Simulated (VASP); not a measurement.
Computed with PBEsol GGA, VASP's PBE PAW potentials (set 64) (plane waves; VASP).

VASP ran on this input.

File KPOINTS:
```
Automatic mesh
0
Gamma
7 7 7
0 0 0
```

POSCAR:
```
LiI
1
    0.0000000000     2.9530391744     2.9530391744
    2.9530391744     0.0000000000     2.9530391744
    2.9530391744     2.9530391744     0.0000000000
Li I
1 1
Direct
  0.0000000000   0.0000000000   0.0000000000
  0.5000000000   0.5000000000   0.5000000000
```

### INCAR
```
ALGO  =  Normal
EDIFF  =  1E-6
EDIFFG  =  -0.01
ENCUT  =  520
GGA  =  PS
IBRION  =  2
ISIF  =  3
ISMEAR  =  0
LASPH  =  .TRUE.
LCHARG  =  .FALSE.
LMAXMIX  =  4
LREAL  =  .FALSE.
LWAVE  =  .FALSE.
NELM  =  100
NSW  =  60
PREC  =  Accurate
SIGMA  =  0.05
SYSTEM  =  LiI
```

POTCAR, in this order: Li_sv I (PBE.64 set). Program: vasp_std.

Unless said otherwise, spin-orbit coupling is left out, though it shifts the bands of the heavy elements here.

Problem. Predict the energy per atom (σ→0), band gap (on the k-mesh).

Solution. 
```
Property                           Value
------------------------  --------------
energy per atom (σ→0)     -3.078 eV/atom
band gap (on the k-mesh)         4.35 eV
```

File OSZICAR:
```
...
DAV:   7    -0.615655989363E+01   -0.15795E-03   -0.20980E-02   496   0.920E-01    0.258E-01
DAV:   8    -0.615677766995E+01   -0.21778E-03   -0.22185E-03   389   0.359E-01    0.520E-02
DAV:   9    -0.615678726298E+01   -0.95930E-05   -0.69241E-05   499   0.743E-02    0.391E-02
DAV:  10    -0.615678246962E+01    0.47934E-05   -0.18500E-05   530   0.307E-02    0.321E-02
DAV:  11    -0.615678786807E+01   -0.53984E-05   -0.47546E-06   404   0.183E-02    0.441E-03
DAV:  12    -0.615678906235E+01   -0.11943E-05   -0.24738E-07   210   0.436E-03    0.150E-03
DAV:  13    -0.615678897945E+01    0.82894E-07   -0.12129E-07   204   0.307E-03
   1 F= -.61567890E+01 E0= -.61567890E+01  d E =-.615679E+01
```

The structure was generated: LiI was put into the rock salt type (Fm-3m), which need not be its known phase. It was relaxed first, which changed the volume by +7 %. The start is the result of an earlier pass.
